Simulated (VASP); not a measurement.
# GdGa2 (P6/mmm) in VASP: single point with PBEsol

Aim: the single point of GdGa2 with PBEsol.

Program: VASP 6.6.1. These are calculated values, not measurements. Logs are shortened: lines on timing, memory, paths and dates and some standing lists are left out, and cuts for length are marked.

### Step 1. The cell of the first run

It takes space group P6/mmm (No. 191, hexagonal). The conventional cell has a = 4.185 Å, b = 4.185 Å, c = 4.076 Å, α = 90.00°, β = 90.00°, γ = 120.00°. Gd (site symmetry 6/mmm) has 12 Ga at 3.16 Å and 8 Gd at 4.08 to 4.19 Å within 4.2 Å. Within 3.2 Å of Ga (site symmetry -6m2) lie 3 Ga at 2.42 Å and 6 Gd at 3.16 Å.

### Step 2. Single point, PBEsol, collinear spin, ferromagnetic start

INCAR reads:

```
PREC     = Accurate       # precision mode
ENCUT    = 520            # plane-wave cutoff, eV
EDIFF    = 1E-6           # SCF threshold, eV
ISMEAR   = 0              # smearing method
SIGMA    = 0.05           # smearing width, eV
LREAL    = False          # projectors in reciprocal space
LASPH    = True           # aspherical terms in the spheres
NELM     = 150            # most SCF steps
ALGO     = Normal         # electronic algorithm
ISIF     = 2              # what is computed and relaxed
LWAVE    = False          # write WAVECAR
LCHARG   = False          # write CHGCAR
ISPIN    = 2              # spin polarisation
MAGMOM   = 7 0 0          # initial moments
LORBIT   = 11             # projections on sites
LMAXMIX  = 6              # l up to which the mixer works
GGA      = PS             # functional
NBANDS   = 33             # bands
```

KPOINTS reads:

```
regular mesh
0
Gamma
  10 10 8
```

POSCAR reads:

```
GdGa2
1.0
    4.1854096250      0.0000000000      0.0000000000
   -2.0927048125      3.6246710605      0.0000000000
    0.0000000000      0.0000000000      4.0756492798
Gd Ga
1 2
Direct
    0.0000000000      0.0000000000      0.0000000000
    0.3333333333      0.6666666667      0.5000000000
    0.6666666667      0.3333333333      0.5000000000
```

Potentials or basis: VASP PAW PBE potentials, release 64 (Gd, Ga_d).

Launch:

```
cat potpaw_PBE.64/Gd/POTCAR potpaw_PBE.64/Ga_d/POTCAR > POTCAR
mpirun -np 1 vasp_std > vasp.out
```

OUTCAR:

```text
PREC = Accurate
   ENCUT = 520
   EDIFF = 1E-6
   ISMEAR = 0
   LREAL = False
   LASPH = True
   NELM = 150
   ISIF = 2
   ISPIN = 2
   LORBIT = 11
   GGA = PS

 ion  position               nearest neighbor table
   1  0.000  0.000  0.000-   2 3.16   3 3.16   2 3.16   3 3.16   3 3.16   3 3.16   2 3.16   2 3.16
                             3 3.16   3 3.16   2 3.16   2 3.16
   2  0.333  0.667  0.500-   3 2.42   3 2.42   3 2.42   1 3.16   1 3.16   1 3.16   1 3.16   1 3.16
                             1 3.16
   3  0.667  0.333  0.500-   2 2.42   2 2.42   2 2.42   1 3.16   1 3.16   1 3.16   1 3.16   1 3.16
                             1 3.16

  LATTYP: Found a hexagonal cell.
 ALAT       =     4.1854096250
 C/A-ratio  =     0.9737754832

  Lattice vectors:

 A1 = (   4.1854096250,   0.0000000000,   0.0000000000)
 A2 = (  -2.0927048125,   3.6246710605,   0.0000000000)
 A3 = (   0.0000000000,   0.0000000000,   4.0756492798)

Analysis of symmetry for initial positions (statically):
=====================================================================
 Subroutine PRICEL returns:
 Original cell was already a primitive cell.

 Routine SETGRP: Setting up the symmetry group for a
 hexagonal supercell.

 Subroutine GETGRP returns: Found 24 space group operations
 (whereof 24 operations were pure point group operations)
 out of a pool of 24 trial point group operations.

The static configuration has the point symmetry D_6h.

Analysis of symmetry for dynamics (positions and initial velocities):
=====================================================================
 Subroutine PRICEL returns:
 Original cell was already a primitive cell.

 Routine SETGRP: Setting up the symmetry group for a
 hexagonal supercell.

 Subroutine GETGRP returns: Found 24 space group operations
 (whereof 24 operations were pure point group operations)
 out of a pool of 24 trial point group operations.

The dynamic configuration has the point symmetry D_6h.

Analysis of structural, dynamic, and magnetic symmetry:
=====================================================================
 Subroutine PRICEL returns:
 Original cell was already a primitive cell.

 Routine SETGRP: Setting up the symmetry group for a
 hexagonal supercell.

 Subroutine GETGRP returns: Found 24 space group operations
 (whereof 24 operations were pure point group operations)
 out of a pool of 24 trial point group operations.

The overall configuration has the point symmetry D_6h.

 Subroutine INISYM returns: Found 24 space group operations
 (whereof 24 operations are pure point group operations),
 and found     1 'primitive' translations

----------------------------------------------------------------------------------------

                                     Primitive cell

  volume of cell :      61.8306

  direct lattice vectors                    reciprocal lattice vectors
     4.185409625  0.000000000  0.000000000     0.238925240  0.137943552  0.000000000
    -2.092704813  3.624671060  0.000000000     0.000000000  0.275887103  0.000000000
     0.000000000  0.000000000  4.075649280     0.000000000  0.000000000  0.245359679

  length of vectors
     4.185409625  4.185409625  4.075649280     0.275887103  0.275887103  0.245359679

  position of ions in fractional coordinates (direct lattice)
     0.000000000  0.000000000  0.000000000
     0.333333333  0.666666667  0.500000000
     0.666666667  0.333333333  0.500000000

  ion indices of the primitive-cell ions
   primitive index   ion index
                 1           1
                 2           2
                 3           3

----------------------------------------------------------------------------------------

 KPOINTS: regular mesh

Automatic generation of k-mesh.
 Grid dimensions read from file:
 generate k-points for:   10   10    8

 Generating k-lattice:

  Cartesian coordinates                     Fractional coordinates (reciprocal lattice)
     0.023892524  0.013794355  0.000000000     0.100000000  0.000000000  0.000000000
     0.000000000  0.027588710  0.000000000     0.000000000  0.100000000  0.000000000
     0.000000000  0.000000000  0.030669960     0.000000000  0.000000000  0.125000000

  Length of vectors
     0.027588710  0.027588710  0.030669960

  Shift w.r.t. Gamma in fractional coordinates (k-lattice)
     0.000000000  0.000000000  0.000000000

 Subroutine IBZKPT returns following result:
 ===========================================

 Found     70 irreducible k-points:

 Following reciprocal coordinates:
            Coordinates               Weight
  0.000000  0.000000  0.000000      1.000000
  0.100000  0.000000  0.000000      6.000000
  0.200000  0.000000  0.000000      6.000000
  0.300000  0.000000  0.000000      6.000000
  0.400000  0.000000  0.000000      6.000000
  0.500000  0.000000  0.000000      3.000000
[... 16 lines left out ...]
  0.300000  0.100000  0.125000     24.000000
  0.400000  0.100000  0.125000     24.000000
 [... further k-points ...]
   k-points           NKPTS =     70   k-points in BZ     NKDIM =     70   number of bands    NBANDS=     33
   number of dos      NEDOS =    301   number of ions     NIONS =      3
   total plane-waves  NPLWV =  30720
   dimension x,y,z NGX =    32 NGY =   32 NGZ =   30
   dimension x,y,z NGXF=    64 NGYF=   64 NGZF=   60
   ions per type =               1   2
   NGX,Y,Z   is equivalent  to a cutoff of  12.71, 12.71, 12.24 a.u.
   NGXF,Y,Z  is equivalent  to a cutoff of  25.42, 25.42, 24.47 a.u.
 SYSTEM =  unknown system
   PREC   = accura    normal or accurate (medium, high low for compatibility)
   ISTART =      0    job   : 0-new  1-cont  2-samecut
   ICHARG =      2    charge: 1-file 2-atom 10-const
   ISPIN  =      2    spin polarized calculation?
   LNONCOLLINEAR =      F non collinear calculations
   LSORBIT =      F    spin-orbit coupling
   LASPH  =      T    aspherical Exc in radial PAW
   ENCUT  =  520.0 eV  38.22 Ry    6.18 a.u.   7.78  7.78  7.58*2*pi/ulx,y,z
   NELM   =    150;   NELMIN=  2; NELMDL= -5     # of ELM steps
   EDIFF  = 0.1E-05   stopping-criterion for ELM
   LREAL  =      F    real-space projection
   EDIFFG = 0.1E-04   stopping-criterion for IOM
   NSW    =      0    number of steps for IOM
   IBRION =     -1    ionic relax: 0-MD 1-quasi-New 2-CG
   NFREE  =      0    steps in history (QN), initial steepest desc. (CG)
   ISIF   =      2    stress and relaxation
   ISYM   =      2    0-nonsym 1-usesym 2-fastsym
   POTIM  = 0.5000    time-step for ionic-motion
   TEBEG  =    0.0;   TEEND  =   0.0 temperature during run
   PSTRESS=    0.0 pullay stress
   NELECT =      44.0000    total number of electrons
   NUPDOWN=      -1.0000    fix difference up-down
   EMIN   =  10.00;   EMAX   =-10.00  energy-range for DOS
   EFERMI =   0.00;   METHOD = LEGACY
   ISMEAR =     0;   SIGMA  =   0.05  broadening in eV -4-tet -1-fermi 0-gaus
   EFERMI_NEDOS =   21; number of points for ismear=-14 and -15
   IALGO  =     38    algorithm
   IMIX   =      4    mixing-type and parameters
     AMIX     =   0.40;   BMIX     =  1.00
     AMIX_MAG =   1.60;   BMIX_MAG =  1.00
  volume/ion in A,a.u.               =      20.61       139.08
  Fermi-wavevector in a.u.,A,eV,Ry     =   1.461587  2.761998 29.065253  2.136236
  Thomas-Fermi vector in A             =   2.577901
   LORBIT       =     11    0 simple, 1 ext, 2 COOP (PROOUT), +10 PAW based schemes
   GGA     = PS    functional components
   LHFCALC =     F    Hartree Fock is set to
   AEXX    =    0.0000 exact exchange contribution
   IVDW    =     0    specifies the selected vdW correction
   LEPSILON=     F    determine dielectric tensor
   LRPA    =     F    only Hartree local field effects (RPA)
 spin polarized calculation
 Gauss-broadening in eV      SIGMA  =   0.05
  energy-cutoff  :      520.00
  volume of cell :       61.83
 maximum number of plane-waves:      1688
 NGX is ok and might be reduce to    32
   NGX = 15   NGY = 15   NGZ = 15

 number of electron      44.0000008 magnetization       7.1319949

 Free energy of the ion-electron system (eV)
  ---------------------------------------------------
  ext. energy  EPLUGINS =         0.00000000
  ---------------------------------------------------
  free energy    TOTEN  =       -20.83913379 eV

  energy without entropy =      -20.83709346  energy(sigma->0) =      -20.83811362

 E-fermi :   4.7565     XC(G=0): -11.2797

 val. band max:        4.7558851618   @ k =   0.0000   0.0000   0.5000
 cond. band min:       4.7764912048   @ k =   0.4000   0.1000   0.1250
 fundamental gap:      0.0206060430
 Fermi energy:         4.7564924053

 spin component 1

 k-point     1 :       0.0000    0.0000    0.0000
  band No.  band energies     occupation
      1     -40.1777      1.00000
      2     -17.5676      1.00000
      3     -17.4867      1.00000
      4     -17.4867      1.00000
      5      -9.9861      1.00000
      6      -9.9017      1.00000
[... 25 lines left out ...]
     32       9.6252      0.00000
     33       9.9474      0.00000
[... 797 lines left out ...]
      3     -17.5721      1.00000
      4     -17.5252      1.00000
      5     -10.1497      1.00000
      6     -10.0511      1.00000
[... 25 lines left out ...]
     32      10.9316      0.00000
     33      12.9700      0.00000

 [... further k-points ...]

 spin component 2

 k-point     1 :       0.0000    0.0000    0.0000
  band No.  band energies     occupation
      1     -37.0423      1.00000
      2     -15.3382      1.00000
      3     -15.2390      1.00000
      4     -15.2390      1.00000
      5      -9.9889      1.00000
      6      -9.9069      1.00000
[... 25 lines left out ...]
     32      10.2015      0.00000
     33      10.5899      0.00000
[... 797 lines left out ...]
      3     -15.3457      1.00000
      4     -15.2904      1.00000
      5     -10.1533      1.00000
      6     -10.0557      1.00000
[... 25 lines left out ...]
     32      11.4464      0.00000
     33      13.4813      0.00000

 [... further k-points ...]

------------------------ aborting loop because EDIFF is reached ----------------------------------------

  FORCE on cell =-STRESS in cart. coord.  units (eV):
  Direction    XX          YY          ZZ          XY          YZ          ZX
  --------------------------------------------------------------------------------------
  -------------------------------------------------------------------------------------
  Total       -0.0055553     -0.0055553     -0.0011672      0.0000000      0.0000000      0.0000000
  in kB       -0.1439515     -0.1439515     -0.0302460      0.0000000      0.0000000      0.0000000
  external PRESSURE =      -0.1060497 kB  Pullay stress =       0.0000000 kB

 VOLUME and BASIS-vectors are now :
 -----------------------------------------------------------------------------
  energy-cutoff  :      520.00
  volume of cell :       61.83
      direct lattice vectors                 reciprocal lattice vectors
     4.185409625  0.000000000  0.000000000     0.238925240  0.137943552  0.000000000
    -2.092704813  3.624671060  0.000000000     0.000000000  0.275887103  0.000000000
     0.000000000  0.000000000  4.075649280     0.000000000  0.000000000  0.245359679

 POSITION                                       TOTAL-FORCE (eV/Angst)
 -----------------------------------------------------------------------------------
      0.00000      0.00000      0.00000        -0.000000      0.000000      0.000000
     -0.00000      2.41645      2.03782        -0.000000      0.000000      0.000000
      2.09270      1.20822      2.03782         0.000000      0.000000      0.000000
 -----------------------------------------------------------------------------------
    total drift:                                0.000000      0.000000     -0.000000

  FREE ENERGIE OF THE ION-ELECTRON SYSTEM (eV)
  ---------------------------------------------------
  free  energy   TOTEN  =       -20.8391337880 eV

  energy  without entropy=      -20.8370934579  energy(sigma->0) =      -20.83811362

 total charge

# of ion       s       p       d       f       tot
--------------------------------------------------
    1        2.021   5.589   0.556   6.989  15.156
    2        0.904   0.941   9.953   0.000  11.797
    3        0.904   0.941   9.953   0.000  11.797
--------------------------------------------------
tot          3.830   7.471  20.461   6.989  38.751

 magnetization (x)

# of ion       s       p       d       f       tot
--------------------------------------------------
    1       -0.005  -0.074   0.109   6.812   6.843
    2       -0.010  -0.013   0.004   0.000  -0.019
    3       -0.010  -0.013   0.004   0.000  -0.019
--------------------------------------------------
tot         -0.026  -0.100   0.117   6.812   6.804
```

It took 21 min on 1 thread of Intel Xeon 8259CL, shared host; peak memory 0.38 GiB.

What came out:

| Quantity | Value |
| --- | --- |
| Free energy | -20.8391 eV |
| Pressure | 0.0 GPa |
| Net moment | 7.13 μB per cell |
| Site moments | Gd +6.84; Ga -0.02 μB |
| Valence electrons inside the program's atomic spheres | Gd 15.16; Ga 11.80 |

Levels at points of the mesh, in eV from the Fermi level:
Spin up:
| k point | band 24 | band 25 | band 26 | band 27 | band 28 | band 29 |
| --- | --- | --- | --- | --- | --- | --- |
| (0.00, 0.00, 0.00) | -1.02 | -0.48 | 0.24 | 1.32 | 3.00 | 3.00 |
| (0.50, 0.00, 0.00) | -1.12 | -1.10 | -0.70 | 2.56 | 3.50 | 3.75 |
| (0.00, 0.00, 0.50) | 0.55 | 0.55 | 0.93 | 0.93 | 1.50 | 1.50 |
| (0.50, 0.00, 0.50) | -2.33 | -1.89 | -1.21 | 2.31 | 3.92 | 4.09 |
Spin down:
```
           k point  band 15  band 16  band 17  band 18  band 19  band 20  band 21  band 22
(0.00, 0.00, 0.00)    -9.80    -0.79    -0.79    -0.15     0.07     0.18     0.63     0.63
(0.50, 0.00, 0.00)    -7.11    -6.48    -1.27    -0.66    -0.37     0.56     0.66     0.70
(0.00, 0.00, 0.50)    -8.48    -4.24     0.00     0.00     0.55     0.65     0.79     0.79
(0.50, 0.00, 0.50)    -7.40    -5.15    -2.14    -1.56    -0.96     0.59     0.72     0.73
```

Caveat: the PAW data sets were made with another functional, which shifts forces and pressure a little; spin-orbit coupling is left out, which moves the levels of the heavy elements; semilocal functionals describe open f shells poorly, which spoils levels, moments and volumes.
